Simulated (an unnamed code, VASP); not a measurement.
# AlAs in two plane-wave programs

One calculation is typed for both programs; each brings its own data sets. How far apart do they land? The cell is generated by rule, not measured, and may not be a known phase. Of the first pair: The structure shown is the start of the unnamed-code relaxation below; VASP solves that cell, so the two are compared at the walk's first step.

Program: the unnamed code. Level of theory: plane waves, with VASP 6.6.1 beside it; PBEsol. Results are calculated unless marked as measured.

**1. Set-up**

Symmetry: R3m, No. 160, trigonal system. The conventional cell has a = 4.133 Å, b = 4.133 Å, c = 9.785 Å, α = 90.00°, β = 90.00°, γ = 120.00°. Nearest to Al lie 4 As at 2.45 to 2.52 Å. Nearest to As lie 4 Al at 2.45 to 2.52 Å. Farther neighbours are not listed.

Coordinates:

```cif
data_structure
_symmetry_space_group_name_H-M 'R3m:H'
_symmetry_Int_Tables_number 160
_cell_length_a 4.1330
_cell_length_b 4.1330
_cell_length_c 9.7853
_cell_angle_alpha 90.000
_cell_angle_beta 90.000
_cell_angle_gamma 120.000
_cell_volume 144.76
loop_
_atom_site_label
_atom_site_type_symbol
_atom_site_symmetry_multiplicity
_atom_site_Wyckoff_symbol
_atom_site_fract_x
_atom_site_fract_y
_atom_site_fract_z
_atom_site_occupancy
Al1 Al 3 a 0.00000 0.00000 0.00000 1
As1 As 3 a 0.33333 0.66667 0.91667 1
```

**2. The unnamed code: relaxation, PBEsol**

The unnamed code runs on its default PAW (the set named soft_2) files.

The two programs are compared at the cell with which this relaxation starts, whose forces are those of its first step.

The input, input.yaml:

```yaml
crystal:
  lattice:
    - [4.133, 0.0, 0.0]
    - [-2.0665, 3.5792829938, 0.0]
    - [0.0, 0.0, 9.7852881417]
  atoms:
    - { symbol: Al, position: [0.0, 0.0, 0.0] }
    - { symbol: As, position: [0.0, 0.0, 0.25] }
    - { symbol: Al, position: [0.3333333333, 0.6666666667, 0.3333333333] }
    - { symbol: As, position: [0.3333333333, 0.6666666667, 0.5833333333] }
    - { symbol: Al, position: [0.6666666667, 0.3333333333, 0.6666666667] }
    - { symbol: As, position: [0.6666666667, 0.3333333333, 0.9166666667] }
kpoints:
  mp_grid: { grid: [6, 6, 4] }
scf:
  occupations: { method: fixed }
  max_iter: 120
hamiltonian:
  xc: pbesol
output: {}
relax:
  f_tol: 0.01
  max_steps: 40
  cell: { fix: [a, b, angles] }
```

The run is started by

```
dft run input.yaml --threads 4 --pin off --max-ram 10240MiB --backend cpu --events-out ev --progress --plain --runs-dir out
```

Numbers of over 12 decimals in the logs are rounded to 6 here.

Log:

```text
Engine: dft, aarch64-unknown-linux-gnu
Pseudopotentials: kind: paw
Pseudopotential: Al, paw, valence charge 3, recommended cutoff 420 eV (normal), Al.paw
Pseudopotential: As, paw, valence charge 15, recommended cutoff 420 eV (normal), As.paw
Functional definition: PBEsol
  exchange = pbesol_x
  correlation = pbesol_c
Crystal: 6 atoms, lattice volume = 144.755 Å³
Basis set: ecut = 420 eV, 2805 PW (Γ), exchange–correlation on 60×60×144 points (8 copies of the dense FFT grid, shifted against one another)
Bands: 33, of which v1, the nominal top of the filled ones, is band 27 counted from 1 (26 counted from 0)
Symmetry: 18 space group operations
Space group: R3m (ITA 160), of the structure as read, at distance tolerance 5.3e-5 Å
k-points: 24 of 144 (time reversal used)
Non-local potential: Al, projectors of the file, l = 0: 2, l = 1: 2, l = 2: 1
Non-local potential: As, projectors of the file, l = 0: 2, l = 1: 2, l = 2: 3, l = 3: 1
PAW form: soft (Blöchl's): semilocal exchange-correlation on the pseudo side does not see the compensation charge
PAW frozen core: Al, regenerated for the run's functional, and the local potential with it (the file was generated under x = pbe(κ = 0.804, μ = 0.219515), c = pbe(β = 0.066725))
PAW frozen core: As, regenerated for the run's functional, and the local potential with it (the file was generated under x = pbe(κ = 0.804, μ = 0.219515), c = pbe(β = 0.066725))
PAW one-centre angular grid: Al, 110 points (default); XC on 64 Gauss nodes
PAW one-centre angular grid: As, 590 points (default); XC on 64 Gauss nodes
Initial density: superposition of atomic densities (neutral atoms: chi_scale 0, normalization atom), corrected by the library's trained network
Initial wavefunctions: pseudopotential atomic-orbital guess
Functional: x = pbesol(κ = 0.804, μ = 0.123457), c = pbesol(β = 0.046)
SCF iter   1: F=—  HF=-16015.186953 eV  |F-HF|=—  |Δ(HF+E_count)|=         —  Δρ=2.80e-3  dr2=2.09e-2  ethr=1.77e-3  ⟨swp⟩=4.8  Hψ=2883  notcnv=0  defer=71
preconditioner: auto → Resta (q_TF=auto, 2.315 Å⁻¹)  ε∞=4.5  [insulator: Δε(μ)=1.308 eV  Ē_g=8.083 eV  n_scr=36 (ndim 8)  ℏωp=15.1 eV  f_vac=0.012  ε∞_Penn≈4.5]
SCF iter   2: F=—  HF=-16015.181836 eV  |F-HF|=—  |Δ(HF+E_count)|=   5.12e-3  Δρ=1.64e-3  dr2=6.98e-3  ethr=3.87e-5  ⟨swp⟩=2.2  Hψ=1092  notcnv=0  defer=89
SCF iter   3: F=—  HF=-16015.180852 eV  |F-HF|=—  |Δ(HF+E_count)|=   9.84e-4  Δρ=4.16e-4  dr2=5.21e-4  ethr=1.29e-5  ⟨swp⟩=2.4  Hψ=1003  notcnv=0  defer=65
automatic band count: iteration 3 solves 32 bands in place of 33: the levels show a gap, and the empty bands left out lie too high to hold charge; the band table lists the bands solved (type scf.n_extra_bands for more)
SCF iter   4: F=—  HF=-16015.180890 eV  |F-HF|=—  |Δ(HF+E_count)|=   3.78e-5  Δρ=1.56e-4  dr2=4.35e-5  ethr=9.65e-7  ⟨swp⟩=2.0  Hψ=1454  notcnv=0  defer=65
SCF iter   5: F=—  HF=-16015.180955 eV  |F-HF|=—  |Δ(HF+E_count)|=   6.54e-5  Δρ=3.52e-5  dr2=2.11e-6  ethr=8.06e-8  ⟨swp⟩=2.0  Hψ=1404  notcnv=0  defer=13
SCF iter   6: F=-16015.180955 eV  HF=-16015.180955 eV  |F-HF|=1.75e-7  |Δ(HF+E_count)|=   2.69e-7  Δρ=7.79e-6  dr2=6.93e-8  ethr=1.85e-10  ⟨swp⟩=3.0  Hψ=3198  notcnv=0
SCF 1 converged in 6 iterations: F = -16015.180955 eV  dr2 = 6.93e-8
  greatest PAW one-centre occupation: 0.999 electrons in one spin orbital (limit 2), on the As atom at site 5 (counted from 0), in its partial waves of l = 2
relax step   1: F+E_penalty+E_count = -16015.18095533 eV  Δ(F+E_penalty+E_count) = +0.000e0 eV  max|allowed force component| = 2.687e-1 eV/Å  Δτ_max = 0.0000 Å  P = -3.399 GPa  Ω = 144.755 Å³  fix = [a, b, alpha, beta, gamma]  reactions: a -4.863, b -4.863 GPa  (6 SCF iters, dr2 threshold 1.00e-7 eV, accepted)
[...]
relax step   2: F+E_penalty+E_count = -16015.19930593 eV  Δ(F+E_penalty+E_count) = -1.835e-2 eV  max|allowed force component| = 7.032e-3 eV/Å  Δτ_max = 0.0252 Å  P = -2.513 GPa  Ω = 142.330 Å³  energy of the carried Pulay correction = +3.795e-4 eV  fix = [a, b, alpha, beta, gamma]  reactions: a -4.088, b -4.088 GPa  (5 SCF iters, dr2 threshold 6.00e-7 eV, accepted)
[...]
relax step   3: F+E_penalty+E_count = -16015.20074044 eV  Δ(F+E_penalty+E_count) = -1.435e-3 eV  max|allowed force component| = 9.551e-3 eV/Å  Δτ_max = 0.0037 Å  P = -2.785 GPa  Ω = 142.991 Å³  energy of the carried Pulay correction = +2.754e-4 eV  fix = [a, b, alpha, beta, gamma]  reactions: a -4.239, b -4.239 GPa  (4 SCF iters, dr2 threshold 6.00e-7 eV, accepted)
[...]
relax step   4: F+E_penalty+E_count = -16015.20076713 eV  Δ(F+E_penalty+E_count) = -2.669e-5 eV  max|allowed force component| = 2.518e-3 eV/Å  Δτ_max = 0.0000 Å  P = -2.827 GPa  Ω = 143.085 Å³  energy of the carried Pulay correction = +2.607e-4 eV  fix = [a, b, alpha, beta, gamma]  reactions: a -4.247, b -4.247 GPa  (4 SCF iters, dr2 threshold 3.74e-8 eV, accepted)
[...]
relax step   5: F+E_penalty+E_count = -16015.20052508 eV  Δ(F+E_penalty+E_count) = +2.420e-4 eV  max|allowed force component| = 2.521e-3 eV/Å  Δτ_max = 0.0000 Å  P = -2.829 GPa  Ω = 143.085 Å³  fix = [a, b, alpha, beta, gamma]  reactions: a -4.249, b -4.249 GPa  stress off target by 1.06e-2 GPa on what of the cell is left free  SCF on the basis re-selected at this cell (its energy is not comparable with the rows above)  (5 SCF iters)
basis re-selected at this cell: Δ(F+E_penalty+E_count) = +2.420e-4 eV, ΔP = -0.002 GPa vs the last step (what re-selecting the basis moved, of the pressure what is left beyond the Pulay correction that the steps carried, after the strain that the cell walked since its last selection, with what the two solves' SCF thresholds leave and, on support functions, any second-order correction that the steps lacked; it is no m [...]
SCF converged after 5 iterations
Free energy (F): -16015.200525 eV
Harris-Foulkes:  -16015.200525 eV  (|F-HF|=7.28e-12)
Internal energy: -16015.200525 eV  (E = F + TS)
E sigma→0 (E₀):  -16015.200525 eV
Fermi energy:    5.950357 eV
--- Per-component energies (eV) ---
  E_band       = -831.421683
  E_kinetic    = 375.921508
  E_local      = -6465.424218  (includes V_loc(G=0)·N_el)
  E_nonlocal   = -1973.398786
  E_hartree    = 3437.072834
  E_xc         = -352.005620
  E_vxc        = -322.510521  (∫ρ·V_xc dr)
  E_paw        = -6744.584787  (= ΣΔE_a)
  E_vpaw       = 679.844752  (= ΣTr[D̂ρ^β])
  E_aug_tail   = 0.000017  (compensation charges beyond the density's cutoff)
  E_ewald      = -4295.738176
  E_core_change = 2.956703  (= ΣΔE_core)
  E_smearing   = -0.000000  (= −TS)
  E_closure    = -0.000000  (closes the sum)
  Σ components = -16015.200525   (vs F -16015.200525, Δ=0.00e0)
--- Forces (eV/Å), atoms counted from 1 ---
  atom   1  Al     0.00000000    -0.00000000    -0.00252085
  atom   2  As     0.00000000     0.00000000     0.00252097
  atom   3  Al    -0.00000000    -0.00000000    -0.00252085
  atom   4  As     0.00000000     0.00000000     0.00252097
  atom   5  Al     0.00000000    -0.00000000    -0.00252085
  atom   6  As     0.00000000     0.00000000     0.00252097
  max |Σ_I F_I| component: 3.53e-7 eV/Å
--- Stress (GPa, compression-positive) ---
       -4.248956      -0.000000      -0.000000
        0.000000      -4.248956       0.000000
       -0.000000       0.000000       0.010639
  P = ⅓ Tr σ = -2.8291 GPa (-28.291 kbar)
--- Relaxed structure (4 steps of the walk, 4 accepted, 1 SCFs on fresh bases) ---
  F+E_penalty+E_count = -16015.20052508 eV   max|allowed force component| = 2.521e-3 eV/Å   (the final SCF, on the basis selected at the relaxed cell)
  cell:  # Å, volume = 143.0848 Å³
    - [4.133000, 0, 0]
    - [-2.066500, 3.579283, 0]
    - [0, 0, 9.672353]
  atoms:
    - { symbol: Al, position: [-6.680653767926583e-19, 0, -0.00220106] }
    - { symbol: As, position: [6.680653767926586e-19, 0, 0.252201] }
    - { symbol: Al, position: [0.333333, 0.666667, 0.331132] }
    - { symbol: As, position: [0.333333, 0.666667, 0.585534] }
    - { symbol: Al, position: [0.666667, 0.333333, 0.664466] }
    - { symbol: As, position: [0.666667, 0.333333, 0.918868] }
```

The job ended after 8.8 s (4 threads of Arm Neoverse V1, shared host; peak memory 0.45 GiB).

Reading the cycles: dr2 is the Hartree energy of the density residual (eV), the measure of convergence; HF is the Harris–Foulkes estimate of the energy, which meets the free energy F at convergence.

**3. VASP: single point, PBEsol, start cell, pair 1**

The same cell, functional and mesh now go to VASP, with its own data sets.

Lines of VASP's logs that name or quote its potential files are left out.

The input, INCAR:

```
SYSTEM = AlAs
PREC = Accurate
ENCUT = 400
EDIFF = 1E-06
NELM = 120
ISMEAR = 0
SIGMA = 0.01
LREAL = .FALSE.
ALGO = Normal
GGA = PS
NBANDS = 18
LORBIT = 11
LWAVE = .FALSE.
LCHARG = .FALSE.
ISIF = 2
LASPH = .TRUE.
GGA_COMPAT = .FALSE.
EFERMI = MIDGAP
KPAR = 2
```

The input, POSCAR:

```
AlAs
1.0
    4.1330000000      0.0000000000      0.0000000000
   -2.0665000000      3.5792830000      0.0000000000
    0.0000000000      0.0000000000      9.7852880000
Al As
3 3
Direct
    0.0000000000      0.0000000000      0.0000000000
    0.3333333799      0.6666667598      0.3333333674
    0.6666666201      0.3333332402      0.6666666326
    0.0000000000      0.0000000000      0.2500000000
    0.3333333799      0.6666667598      0.5833333674
    0.6666666201      0.3333332402      0.9166666326
```

The input, KPOINTS:

```
Automatic mesh
0
Gamma
6 6 4
0 0 0
```

The projector-augmented-wave data sets are Al and As (PBE family, release 64).

The run is started by

```
mpirun -np 2 vasp_std
```

Log:

```text
[banner, memory and clock lines left out]
running    2 mpi-ranks, on    1 nodes
 distrk:  each k-point on    1 cores,    2 groups
 distr:  one band on    1 cores,    1 groups

 POSCAR found type information on POSCAR AlAs
 POSCAR found :  2 types and       6 ions
|                                                                             |
|               ----> ADVICE to this user running VASP <----                  |
|                                                                             |
|     You enforced a specific xc type in the INCAR file but a different       |
|     [... a line on the potential file left out ...]
|     I HOPE YOU KNOW WHAT YOU ARE DOING!                                     |
|                                                                             |

 LDA part: xc-table for (Slater+PW92), standard interpolation
 POSCAR, INCAR and KPOINTS ok, starting setup
 FFT: planning ... GRIDC
 FFT: planning ... GRID_SOFT
 FFT: planning ... GRID
 WAVECAR not read
 entering main loop
       N       E                     dE             d eps       ncg     rms          rms(c)
DAV:   1     0.584954083333E+02    0.58495E+02   -0.74932E+03   864   0.839E+02
DAV:   2    -0.257922273109E+02   -0.84288E+02   -0.81209E+02  1144   0.140E+02
DAV:   3    -0.307724139713E+02   -0.49802E+01   -0.49677E+01  1078   0.362E+01
DAV:   4    -0.308296973895E+02   -0.57283E-01   -0.57253E-01  1158   0.446E+00
DAV:   5    -0.308307300662E+02   -0.10327E-02   -0.10327E-02  1282   0.579E-01    0.538E+00
DAV:   6    -0.301897989924E+02    0.64093E+00   -0.10257E+00   976   0.389E+00    0.304E+00
DAV:   7    -0.300634066671E+02    0.12639E+00   -0.47682E-01  1074   0.271E+00    0.999E-01
DAV:   8    -0.300576207587E+02    0.57859E-02   -0.26345E-02   954   0.789E-01    0.168E-01
DAV:   9    -0.300579148421E+02   -0.29408E-03   -0.10155E-03  1052   0.189E-01    0.736E-02
DAV:  10    -0.300580470420E+02   -0.13220E-03   -0.19352E-04  1010   0.779E-02    0.140E-02
DAV:  11    -0.300580467733E+02    0.26870E-06   -0.20655E-05  1148   0.216E-02    0.829E-03
DAV:  12    -0.300580460378E+02    0.73549E-06   -0.41436E-06   980   0.957E-03
   1 F= -.30058046E+02 E0= -.30058046E+02  d E =0.000000E+00
```

(Part 1 of 2 ends here.)

[Lines on the potential files, build, host, timing and source positions are cut from VASP's logs without a mark.]

[Logs are printed without paths, hosts, clocks, repeated set-up lines and the standing remarks that a program may print on its own settings, such as how far it seeks lower states.]

[Hosts, paths, dates, database ids (printed as entryN), source tags and the programs' standing remarks are cut or masked in the printed files.]

[VASP runs that did not converge can be left out without a line of their own.]
